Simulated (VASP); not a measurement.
Input:

```
Pt
1.0
    4.85822     0.00000     0.00000
    3.23882     3.62111     0.00000
    0.00000     0.00000    25.82262
Pt
12
Direct
  0.35000   0.35000   0.31108
  0.65000   0.65000   0.34543
  0.95000   0.95000   0.37978
  0.25000   0.25000   0.41413
  0.55000   0.55000   0.44848
  0.85000   0.85000   0.48283
  0.15000   0.15000   0.51718
  0.45000   0.45000   0.55152
  0.75000   0.75000   0.58587
  0.05000   0.05000   0.62022
  0.35000   0.35000   0.65457
  0.65000   0.65000   0.68892
```

Level of theory: PBE GGA, VASP's PBE PAW potentials (set 64) (plane waves; VASP). Run with PREC = Normal, EDIFF = 1E-5, 400 eV cut-off, 8×8×1 Γ-centred mesh, first-order Methfessel-Paxton smearing of 0.10 eV, potentials Pt.

The ions are relaxed. Predict the relaxed structure.

```
Pt
1.0
    4.85822     0.00000     0.00000
    3.23882     3.62111     0.00000
    0.00000     0.00000    25.82262
Pt
12
Direct
  0.34601   0.34601   0.31872
  0.65159   0.65159   0.34284
  0.95820   0.95820   0.37658
  0.24857   0.24857   0.41591
  0.54726   0.54726   0.44778
  0.84985   0.84985   0.48322
  0.15015   0.15015   0.51678
  0.45274   0.45274   0.55222
  0.75143   0.75143   0.58409
  0.04180   0.04180   0.62342
  0.34841   0.34841   0.65716
  0.65399   0.65399   0.68128
```

How much energy does the relaxation gain?

The energy (σ→0) changes by -34.9 meV/atom, in 10 ionic steps.

```
step  E(σ→0) (eV)  max force (eV/Å)  pressure (GPa)  volume (Å³)
----  -----------  ----------------  --------------  -----------
1        -68.5935             1.443           -2.91       454.28
2        -68.8397             0.893           -2.58       454.28
3        -68.9429             0.460           -1.95       454.28
4        -68.9913             0.214           -1.87       454.28
5        -69.0034             0.158           -1.77       454.28
6        -69.0103             0.049           -1.70       454.28
7        -69.0103             0.057           -1.69       454.28
8        -69.0115             0.035           -1.65       454.28
9        -69.0117             0.043           -1.63       454.28
10       -69.0122             0.030           -1.57       454.28
```

The cell is a thin slab with vacuum, built from Pt (fcc): (210) face.
